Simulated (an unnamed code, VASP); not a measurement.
# Ru (generalised stacking fault on (001) of Ru (basal plane)): VASP beside the unnamed code

Aim: how closely do two programs agree when they are given the same cell, functional and k mesh? The cell is taken from a series of runs on this material, whose earlier steps may have relaxed, scaled, displaced or heated it; both programs get it as it stands.

Main program and level: unnamed code; plane waves, with VASP 6.6.1 beside it; r2SCAN.

## 1. Set-up

The cell holds 12 atoms: 12 Ru. Its edges and angles: a = 2.715 Å, b = 2.715 Å, c = 25.692 Å, α = 91.5°, β = 88.5°, γ = 120.0°. It derives from Ru. 48 atoms of Ru, stacked on (0 0 1); one fault a cell: the periodic image above is shifted rigidly by 0.784 A along the in-plane vector of length 4.703 A (<112> type); atoms relaxed along the normal alone with the MACE-MP-0b2 potential. Lattice constants are starting values near those of PBE. Folded to one surface cell (a quarter of the atoms). The structure's axis is c.

## 2. VASP: single point, r2SCAN

With cell and atoms fixed, the geometry can't cause a difference; cores, projectors, grids and the points listed under the comparison can.

Lines of VASP's logs that name or quote its potential files are left out.

The input, INCAR:

```
SYSTEM = Ru
PREC = Accurate
ENCUT = 440
EDIFF = 1E-06
NELM = 120
ISMEAR = -1
SIGMA = 0.1
LREAL = .FALSE.
ALGO = Normal
METAGGA = R2SCAN
LASPH = .TRUE.
NBANDS = 104
LORBIT = 11
LWAVE = .FALSE.
LCHARG = .FALSE.
ISIF = 2
GGA_COMPAT = .FALSE.
LMIXTAU = .TRUE.
KPAR = 2
```

The input, POSCAR:

```
Ru
1.0
    2.7150000000      0.0000000000      0.0000000000
   -1.3575000000      2.3512600000      0.0000000000
    0.6787500000     -0.3918800000     25.6800000000
Ru
12
Direct
    0.2865300000      0.7134700000      0.2808900000
    0.9395300000      0.0604700000      0.3628700000
    0.2590900000      0.7409100000      0.4455000000
    0.9118400000      0.0881600000      0.5289500000
    0.2313500000      0.7686500000      0.6118600000
    0.8842100000      0.1157900000      0.6947800000
    0.2036700000      0.7963300000      0.7779600000
    0.8565300000      0.1434700000      0.8608800000
    0.1760400000      0.8239600000      0.9437900000
    0.8287900000      0.1712100000      0.0272400000
    0.1483500000      0.8516500000      0.1098700000
    0.8013500000      0.1986500000      0.1918500000
```

The input, KPOINTS:

```
Automatic mesh
0
Gamma
11 11 1
0 0 0
```

Potentials, in the order of the species: Ru_pv (PBE family, release 64).

Started as:

```
mpirun -np 2 vasp_std
```

Numbers of over 12 decimals in the logs are rounded to 6 here.

The program printed:

```text
[banner, memory and clock lines left out]
running    2 mpi-ranks, on    1 nodes
 distrk:  each k-point on    1 cores,    2 groups
 distr:  one band on    1 cores,    1 groups

 POSCAR found type information on POSCAR Ru
 POSCAR found :  1 types and      12 ions
|                                                                             |
|               ----> ADVICE to this user running VASP <----                  |
|                                                                             |
|     You enforced a specific xc type in the INCAR file but a different       |
|     [... a line on the potential file left out ...]
|     I HOPE YOU KNOW WHAT YOU ARE DOING!                                     |
|                                                                             |

 LDA part: xc-table for (None), standard interpolation
 POSCAR, INCAR and KPOINTS ok, starting setup
 FFT: planning ... GRIDC
 FFT: planning ... GRID_SOFT
 FFT: planning ... GRID
 WAVECAR not read
 entering main loop
       N       E                     dE             d eps       ncg     rms          rms(c)
DAV:   1     0.190861689700E+04    0.19086E+04   -0.92933E+04  7608   0.164E+03
DAV:   2    -0.273805977583E+03   -0.21824E+04   -0.21082E+04  7728   0.558E+02
DAV:   3    -0.365126533653E+03   -0.91321E+02   -0.85221E+02  8656   0.115E+02
DAV:   4    -0.368410867866E+03   -0.32843E+01   -0.31823E+01  8464   0.164E+01
DAV:   5    -0.368640373066E+03   -0.22951E+00   -0.21940E+00  9984   0.288E+00    0.550E+01
DAV:   6    -0.339701489119E+03    0.28939E+02   -0.44938E+01  7784   0.319E+01    0.972E+00
DAV:   7    -0.444729938896E+03   -0.10503E+03   -0.14901E+02 10760   0.971E+01    0.769E+01
DAV:   8    -0.339535067262E+03    0.10519E+03   -0.91978E+01 10568   0.330E+01    0.663E+00
DAV:   9    -0.338933243321E+03    0.60182E+00   -0.10628E+01  8880   0.902E+00    0.303E+00
DAV:  10    -0.335906315067E+03    0.30269E+01   -0.12490E+00  8912   0.797E+00    0.344E+00
DAV:  11    -0.333800647346E+03    0.21057E+01   -0.73910E-01  8880   0.665E+00    0.225E+00
DAV:  12    -0.332138816880E+03    0.16618E+01   -0.18403E-01  8864   0.328E+00    0.165E+00
DAV:  13    -0.327166584166E+03    0.49722E+01   -0.15488E-01  8176   0.270E+00    0.119E+00
DAV:  14    -0.325149565423E+03    0.20170E+01   -0.42716E-02  8168   0.145E+00    0.929E-01
[...]
DAV:  49    -0.304886003208E+03   -0.78801E-05   -0.14266E-05  7632   0.169E-02    0.578E-02
DAV:  50    -0.304886001028E+03    0.21804E-05   -0.16138E-05  7696   0.174E-02    0.402E-02
DAV:  51    -0.304886007516E+03   -0.64879E-05   -0.14814E-06  4776   0.458E-03    0.436E-02
DAV:  52    -0.304886000643E+03    0.68729E-05   -0.10484E-05  7616   0.142E-02    0.275E-02
DAV:  53    -0.304885996257E+03    0.43858E-05   -0.10170E-05  7736   0.135E-02    0.132E-02
DAV:  54    -0.304885993604E+03    0.26527E-05   -0.37341E-06  6448   0.793E-03    0.460E-03
DAV:  55    -0.304885992071E+03    0.15330E-05   -0.69032E-07  4008   0.367E-03    0.141E-03
DAV:  56    -0.304885991695E+03    0.37601E-06   -0.26695E-07  3960   0.230E-03
   1 F= -.30488599E+03 E0= -.30471960E+03  d E =-.332785E+00
```

Parts of OUTCAR (step 2):

```text
ion  position               nearest neighbor table
   1  0.287  0.713  0.281-   2 2.62   2 2.62   2 2.62  12 2.66  12 2.66  12 3.28  12 3.28
   2  0.940  0.060  0.363-   1 2.62   1 2.62   1 2.62   3 2.64   3 2.64   3 2.64
   3  0.259  0.741  0.446-   2 2.64   2 2.64   2 2.64   4 2.66   4 2.66   4 2.66
   4  0.912  0.088  0.529-   5 2.64   5 2.64   5 2.64   3 2.66   3 2.66   3 2.66
   5  0.231  0.769  0.612-   4 2.64   4 2.64   4 2.64   6 2.64   6 2.64   6 2.64
   6  0.884  0.116  0.695-   5 2.64   5 2.64   5 2.64   7 2.65   7 2.65   7 2.65
   7  0.204  0.796  0.778-   8 2.64   8 2.64   8 2.64   6 2.65   6 2.65   6 2.65
   8  0.857  0.143  0.861-   9 2.64   9 2.64   9 2.64   7 2.64   7 2.64   7 2.64
   9  0.176  0.824  0.944-   8 2.64   8 2.64   8 2.64  10 2.66  10 2.66  10 2.66
  10  0.829  0.171  0.027-  11 2.64  11 2.64  11 2.64   9 2.66   9 2.66   9 2.66
  11  0.148  0.852  0.110-  12 2.62  12 2.62  12 2.62  10 2.64  10 2.64  10 2.64
  12  0.801  0.199  0.192-  11 2.62  11 2.62  11 2.62   1 2.66   1 2.66   1 3.28   1 3.28

  LATTYP: Found a base centered monoclinic cell.
 ALAT       =     4.7025184569
 B/A-ratio  =     0.5773503955
 C/A-ratio  =     5.4634463568
 COS(beta)  =    -0.0305058401

 Subroutine GETGRP returns: Found  4 space group operations
 (whereof  2 operations were pure point group operations)

The static configuration has the point symmetry C_1h.
 The point group associated with its full space group is C_2h.

 Found     36 irreducible k-points:

   k-points           NKPTS =     36   k-points in BZ     NKDIM =     36   number of bands    NBANDS=    104

   dimension x,y,z NGX =    20 NGY =   20 NGZ =  180
   dimension x,y,z NGXF=    40 NGYF=   40 NGZF=  360

   ENCUT  =  440.0 eV  32.34 Ry    5.69 a.u.   4.64  4.64 43.94*2*pi/ulx,y,z

   NELECT =     168.0000    total number of electrons

 k-points in reciprocal lattice and weights: Automatic mesh
   0.00000000  0.00000000  0.00000000       0.008
   0.09090909 -0.00000000  0.00000000       0.033
   0.18181818 -0.00000000  0.00000000       0.033
   0.27272727 -0.00000000  0.00000000       0.033
   0.36363636 -0.00000000  0.00000000       0.033
   0.45454545 -0.00000000  0.00000000       0.033
   0.09090909  0.09090909  0.00000000       0.017
   0.18181818  0.09090909  0.00000000       0.033
   0.27272727  0.09090909 -0.00000000       0.033
[...]
0.45454545  0.45454545 -0.00000000       0.017
  -0.45454545  0.45454545 -0.00000000       0.017

 average (electrostatic) potential at core
       1 -72.3692       2 -72.5336       3 -72.4598       4 -72.4470       5 -72.4615
       6 -72.4540       7 -72.4541       8 -72.4615       9 -72.4471      10 -72.4599
      11 -72.5337      12 -72.3692

 E-fermi :  12.5966

 k-point     1 :       0.0000    0.0000    0.0000
  band No.  band energies     occupation
    ...
     87      11.8361      1.99900
     88      12.1237      1.98248
     89      12.2742      1.92345
     90      12.2955      1.90614
     91      12.6735      0.63337
     92      12.8764      0.11485
     93      12.9851      0.04026
     94      13.0615      0.01896
     95      13.0688      0.01764
     96      13.1586      0.00722
    ...

 k-point     2 :       0.0909   -0.0000    0.0000
  band No.  band energies     occupation
    ...
     90      12.1094      1.98479
     91      12.2343      1.94795
     92      12.3581      1.83140
     93      12.3990      1.75656
     94      12.6390      0.79115
     95      12.9271      0.07078
     96      13.2236      0.00378
     97      13.3207      0.00143
     98      13.4585      0.00036
     99      13.5838      0.00010
    ...

 k-point     3 :       0.1818   -0.0000    0.0000
  band No.  band energies     occupation
    ...
     89      11.8570      1.99877
     90      11.9127      1.99786
     91      12.1140      1.98409
     92      12.4703      1.55912
     93      12.6725      0.63779
     94      12.7741      0.28989
     95      12.8900      0.10097
     96      13.2584      0.00267
     97      13.5600      0.00013
     98      13.8075      0.00001
    ...

  Total       -2.9530409     -2.3320576      0.2220333      0.5377893     -0.0966299      0.1673683
  in kB      -28.8612105    -22.7921001      2.1700175      5.2560230     -0.9444014      1.6357555
  external PRESSURE =     -16.4944310 kB  Pullay stress =       0.0000000 kB

  energy-cutoff  :      440.00
  volume of cell :      163.93
      direct lattice vectors                 reciprocal lattice vectors
     2.715000000  0.000000000  0.000000000     0.368324125  0.212651940 -0.006490107
    -1.357500000  2.351260000  0.000000000     0.000000000  0.425303880  0.006490190
     0.678750000 -0.391880000 25.680000000     0.000000000  0.000000000  0.038940810

 POSITION                                       TOTAL-FORCE (eV/Angst)
 -----------------------------------------------------------------------------------
      0.00005      1.56748      7.21326        -0.219952      0.126990      0.049044
      2.71503     -0.00002      9.31850         0.137633     -0.079463     -0.018366
      0.00003      1.56749     11.44044        -0.002175      0.001256     -0.018445
      2.71499      0.00000     13.58344        -0.035372      0.020422      0.008047
     -0.00003      1.56752     15.71256         0.015906     -0.009183      0.009625
      2.71503     -0.00002     17.84195        -0.031007      0.017902      0.001491
     -0.00001      1.56751     19.97801         0.031007     -0.017902     -0.001491
      2.71504     -0.00003     22.10740        -0.015906      0.009183     -0.009625
      0.00002      1.56749     24.23653         0.035372     -0.020422     -0.008047
      2.03624      0.39188      0.69952         0.002175     -0.001256      0.018445
     -0.67877      1.95939      2.82146        -0.137633      0.079463      0.018366
      2.03622      0.39190      4.92671         0.219952     -0.126990     -0.049044
 -----------------------------------------------------------------------------------
    total drift:                               -0.000077      0.000044      0.000003

  FREE ENERGIE OF THE ION-ELECTRON SYSTEM (eV)
  ---------------------------------------------------
  free  energy   TOTEN  =      -304.8859916952 eV

  energy  without entropy=     -304.5532062390  energy(sigma->0) =     -304.71959897

 total charge
# of ion       s       p       d       tot
------------------------------------------
    1        0.402   6.293   5.947  12.642
    2        0.411   6.321   5.950  12.682
    3        0.408   6.315   5.950  12.673
    4        0.408   6.314   5.948  12.669
    5        0.409   6.317   5.948  12.673
    6        0.408   6.315   5.947  12.671
    7        0.408   6.315   5.947  12.671
    8        0.409   6.317   5.948  12.673
    9        0.408   6.314   5.948  12.669
   10        0.408   6.315   5.950  12.673
   11        0.411   6.321   5.950  12.682
   12        0.402   6.293   5.947  12.642
--------------------------------------------------
tot          4.890  75.750  71.380 152.020

[... 3 further parts left out ...]
```

The run ends at a pressure of -1.65 GPa, with forces up to 0.26 eV/Å.

## 3. The unnamed code: single point, r2SCAN

The unnamed code runs on its default PAW (the set named soft_2) files.

The same cell, functional, mesh and smearing now go to the unnamed code, which takes its cutoff from its data sets.

The input, input.yaml:

```yaml
crystal:
  lattice:
    - [2.715, 0.0, 0.0]
    - [-1.3575, 2.35126, 0.0]
    - [0.67875, -0.39188, 25.68]
  atoms:
    - { symbol: Ru, position: [0.28653, 0.71347, 0.28089] }
    - { symbol: Ru, position: [0.93953, 0.06047, 0.36287] }
    - { symbol: Ru, position: [0.25909, 0.74091, 0.4455] }
    - { symbol: Ru, position: [0.91184, 0.08816, 0.52895] }
    - { symbol: Ru, position: [0.23135, 0.76865, 0.61186] }
    - { symbol: Ru, position: [0.88421, 0.11579, 0.69478] }
    - { symbol: Ru, position: [0.20367, 0.79633, 0.77796] }
    - { symbol: Ru, position: [0.85653, 0.14347, 0.86088] }
    - { symbol: Ru, position: [0.17604, 0.82396, 0.94379] }
    - { symbol: Ru, position: [0.82879, 0.17121, 0.02724] }
    - { symbol: Ru, position: [0.14835, 0.85165, 0.10987] }
    - { symbol: Ru, position: [0.80135, 0.19865, 0.19185] }
kpoints:
  mp_grid: { grid: [11, 11, 1] }
hamiltonian:
  xc: r2scan
scf:
  occupations: { method: fermi_dirac, width: 0.1 }
output:
  forces: true
```

Started as:

```
dft run input.yaml --threads 6 --pin off --max-ram 102400MiB --backend cuda --events-out ev --progress --plain --runs-dir out
```

The program printed:

```text
Engine: dft, x86_64-unknown-linux-gnu
Pseudopotentials: kind: paw
Pseudopotential: Ru, paw, valence charge 16, recommended cutoff 500 eV (meta_gga), Ru.paw
Functional definition: r2SCAN
  parameter k0 = 0.174
  parameter k1 = 0.065
  parameter a1 = 4.9479
  exchange = r2scan_x(k0 = k0, k1 = k1, a1 = a1)
  correlation = r2scan_c
device memory: the entry about to start is reckoned to put 6.9 GiB on a device that reports 65.2 GiB free
GPU FFT provider: cuFFT
GPU libraries: cuBLAS 13.8.2, cuFFT 12.4.0, cuSOLVER 12.3.4
Crystal: 12 atoms, lattice volume = 163.933 Å³
Basis set: ecut = 500 eV, 4079 PW (Γ), exchange–correlation on 80×80×768 points (64 copies of the dense FFT grid, shifted against one another)
Bands: 116, of which v1, the nominal top of the filled ones, is band 96 counted from 1 (95 counted from 0)
Symmetry: 4 space group operations
Space group: C2/m (ITA 12), of the structure as read, at distance tolerance 5.5e-5 Å
k-points: 36 of 121
Non-local potential: Ru, projectors of the file, l = 0: 3, l = 1: 2, l = 2: 2, l = 3: 1
PAW form: soft (Blöchl's): semilocal exchange-correlation on the pseudo side does not see the compensation charge
PAW frozen core: Ru, regenerated for the run's functional (the file was generated under x = pbe(κ = 0.804, μ = 0.219515), c = pbe(β = 0.066725))
PAW one-centre angular grid: Ru, 590 points (default); XC on 160 Gauss nodes
Initial density: superposition of atomic densities (neutral atoms: chi_scale 0, normalization atom), corrected by the library's trained network
Initial wavefunctions: pseudopotential atomic-orbital guess
GPU buffer pool allocated for 76800 grid points (all kernels)
GPU transforms: local potential and band sums: pruned to the plane-wave sphere, on 20×20×192
Functional: x = r2scan, c = r2scan; τ floored in thin density (d = 2e-4 eV/Å³)
SCF iter   1: F=—  HF=-70688.071228 eV  |F-HF|=—  |Δ(HF+E_count)|=         —  Δρ=1.25e-2  dr2=1.93e0  dr2_τ=9.07e-2  ethr=1.77e-3  ⟨swp⟩=5.0  Hψ=13079  notcnv=0  defer=9
preconditioner: auto → Kerker (q_TF=auto, 2.801 Å⁻¹)  [metal: Δε(μ)=0.011 eV  Ē_g=5.275 eV  σ=0.100 eV  W_gap=0.03  n_scr=64 (ndim 8)  ℏωp=28.4 eV  f_vac=0.000  D(μ)=10.26/eV (n_scr^D=128)]
SCF iter   2: F=—  HF=-70688.191684 eV  |F-HF|=—  |Δ(HF+E_count)|=   1.20e-1  Δρ=8.06e-3  dr2=3.44e-1  dr2_τ=1.58e-2  ethr=1.01e-3  ⟨swp⟩=1.6  Hψ=4929  notcnv=0  defer=19
SCF iter   3: F=—  HF=-70688.198229 eV  |F-HF|=—  |Δ(HF+E_count)|=   6.55e-3  Δρ=4.44e-3  dr2=1.32e-1  dr2_τ=2.93e-3  ethr=1.79e-4  ⟨swp⟩=1.0  Hψ=4159  notcnv=0  defer=19
SCF iter   4: F=—  HF=-70688.204647 eV  |F-HF|=—  |Δ(HF+E_count)|=   6.42e-3  Δρ=2.21e-3  dr2=5.61e-2  dr2_τ=6.88e-4  ethr=6.90e-5  ⟨swp⟩=1.0  Hψ=4157  notcnv=0  defer=19
SCF iter   5: F=—  HF=-70688.206767 eV  |F-HF|=—  |Δ(HF+E_count)|=   2.12e-3  Δρ=7.56e-4  dr2=8.16e-3  dr2_τ=1.37e-4  ethr=2.92e-5  ⟨swp⟩=1.0  Hψ=4157  notcnv=0  defer=19
SCF iter   6: F=—  HF=-70688.207428 eV  |F-HF|=—  |Δ(HF+E_count)|=   6.61e-4  Δρ=2.31e-4  dr2=1.14e-3  dr2_τ=2.06e-5  ethr=4.25e-6  ⟨swp⟩=1.0  Hψ=4157  notcnv=0  defer=19
SCF iter   7: F=—  HF=-70688.205869 eV  |F-HF|=—  |Δ(HF+E_count)|=   1.56e-3  Δρ=1.09e-4  dr2=2.09e-4  dr2_τ=2.13e-6  ethr=5.95e-7  ⟨swp⟩=1.0  Hψ=4157  notcnv=0  defer=19
SCF iter   8: F=—  HF=-70688.206173 eV  |F-HF|=—  |Δ(HF+E_count)|=   3.05e-4  Δρ=5.02e-5  dr2=1.43e-5  dr2_τ=7.00e-7  ethr=1.09e-7  ⟨swp⟩=2.0  Hψ=4329  notcnv=0  defer=19
SCF iter   9: F=—  HF=-70688.206342 eV  |F-HF|=—  |Δ(HF+E_count)|=   1.69e-4  Δρ=2.48e-5  dr2=3.17e-6  dr2_τ=1.86e-7  ethr=7.44e-9  ⟨swp⟩=1.9  Hψ=4562  notcnv=0  defer=19
SCF iter  10: F=—  HF=-70688.206342 eV  |F-HF|=—  |Δ(HF+E_count)|=   2.55e-7  Δρ=1.23e-5  dr2=9.07e-7  dr2_τ=2.63e-8  ethr=1.65e-9  ⟨swp⟩=1.5  Hψ=4175  notcnv=0  defer=19
SCF iter  11: F=—  HF=-70688.206343 eV  |F-HF|=—  |Δ(HF+E_count)|=   2.25e-7  Δρ=5.11e-6  dr2=1.60e-7  dr2_τ=9.20e-9  ethr=4.72e-10  ⟨swp⟩=1.4  Hψ=4590  notcnv=0  defer=19
SCF iter  12: F=-70688.206342 eV  HF=-70688.206343 eV  |F-HF|=7.02e-8  |Δ(HF+E_count)|=   1.16e-9  Δρ=3.33e-6  dr2=7.77e-8  dr2_τ=4.74e-9  ethr=5.21e-11  ⟨swp⟩=3.5  Hψ=11371  notcnv=0
SCF 1 converged in 12 iterations: F = -70688.206342 eV  dr2 = 7.77e-8
  greatest PAW one-centre occupation: 0.996 electrons in one spin orbital (limit 2), on the Ru atom at site 11 (counted from 0), in its partial waves of l = 1
SCF converged after 12 iterations
Free energy (F): -70688.206342 eV
Harris-Foulkes:  -70688.206343 eV  (|F-HF|=7.02e-8)
Internal energy: -70687.873366 eV  (E = F + TS)
E sigma→0 (E₀):  -70688.039854 eV
Entropy (-TS):   -0.332976 eV (-27.748 meV/atom)
Fermi energy:    23.192378 eV
--- Per-component energies (eV) ---
  E_band       = -858.629447
  E_kinetic    = 6167.106267
  E_local      = -15218.026491  (includes V_loc(G=0)·N_el)
  E_nonlocal   = 4114.128925
  E_hartree    = 4897.160272
  E_xc         = -2209.806852
  E_vxc        = -3201.419253  (∫ρ·V_xc dr)
  E_paw        = -41746.320392  (= ΣΔE_a)
  E_vpaw       = -2740.081587  (= ΣTr[D̂ρ^β])
  E_aug_tail   = 0.001162  (compensation charges beyond the density's cutoff)
  E_vtau       = 225.339673  (kinetic-family band-sum trace: ∫τ·v_τ [+ j·A + Jᵃ·Aᵃ] dr)
  E_ewald      = -26688.384790
  E_core_change = -3.731467  (= ΣΔE_core)
  E_smearing   = -0.332976  (= −TS)
  E_closure    = -0.000000  (closes the sum)
  Σ components = -70688.206342   (vs F -70688.206342, Δ=0.00e0)
--- Forces (eV/Å), atoms counted from 1 ---
  atom   1  Ru    -0.22167894     0.12798639     0.07962420
  atom   2  Ru     0.13848049    -0.07995175    -0.02271199
  atom   3  Ru    -0.00197957     0.00114291    -0.02408008
  atom   4  Ru    -0.03509464     0.02026190     0.01172819
  atom   5  Ru     0.01580401    -0.00912445     0.00985321
  atom   6  Ru    -0.03070898     0.01772984    -0.00015470
  atom   7  Ru     0.03070898    -0.01772984     0.00015470
  atom   8  Ru    -0.01580401     0.00912445    -0.00985321
  atom   9  Ru     0.03509464    -0.02026190    -0.01172819
  atom  10  Ru     0.00197957    -0.00114291     0.02408008
  atom  11  Ru    -0.13848049     0.07995175     0.02271199
  atom  12  Ru     0.22167894    -0.12798639    -0.07962420
  max |Σ_I F_I| component: 2.78e-17 eV/Å
```

Elapsed: 6 s, on 1 × NVIDIA H100 80GB HBM3 with 6 threads of AMD EPYC 7R13 (Zen 3), shared host; peak memory 1 GiB.

## 4. Differences

Known differences besides the potentials themselves: VASP keeps PBE cores, the unnamed code makes them for the functional; the data sets hold 192 valence electrons in the unnamed code (on its default PAW (the set named soft_2) files) and 168 in VASP; the cutoff is 500 eV in the unnamed code and 440 eV in VASP. Total energies have different zeros and are not compared.

Forces on 8 of the 12 atoms, those with the largest forces and the largest differences (eV/Å; atoms numbered as in POSCAR):

```csv
atom,"unnamed code x, y, z","VASP x, y, z"
Ru1,"-0.222, 0.128, 0.080","-0.220, 0.127, 0.049"
Ru2,"0.138, -0.080, -0.023","0.138, -0.079, -0.018"
Ru4,"-0.035, 0.020, 0.012","-0.035, 0.020, 0.008"
Ru7,"0.031, -0.018, 0.000","0.031, -0.018, -0.001"
Ru9,"0.035, -0.020, -0.012","0.035, -0.020, -0.008"
Ru10,"0.002, -0.001, 0.024","0.002, -0.001, 0.018"
Ru11,"-0.138, 0.080, 0.023","-0.138, 0.079, 0.018"
Ru12,"0.222, -0.128, -0.080","0.220, -0.127, -0.049"
```

The forces differ by 7.5 meV/Å r.m.s., which is 10.2 % of the r.m.s. force of 0.073 eV/Å (both taken over all components).

## 5. Summary of results

| Property | Result |
| --- | --- |
| r.m.s. force difference (single point, r2SCAN) | 7.5 meV/Å |

**Reading.** The r.m.s. force difference is 7.5 meV/Å (single point, r2SCAN), within the 12 meV/Å picked in this series as the mark of a large difference. The data sets hold unlike numbers of valence electrons (192 in the unnamed code and 168 in VASP), so part of the differences may come from the potentials. How closely two codes agree says nothing of how well the functional describes the real material.

[Lines on the potential files, build, host, timing and source positions are cut from VASP's logs without a mark.]

[Logs are printed without paths, hosts, clocks, repeated set-up lines and the standing remarks that a program may print on its own settings, such as how far it seeks lower states.]

[Hosts, paths, dates, database ids (printed as entryN), source tags and the programs' standing remarks are cut or masked in the printed files.]

[VASP runs that did not converge can be left out without a line of their own.]
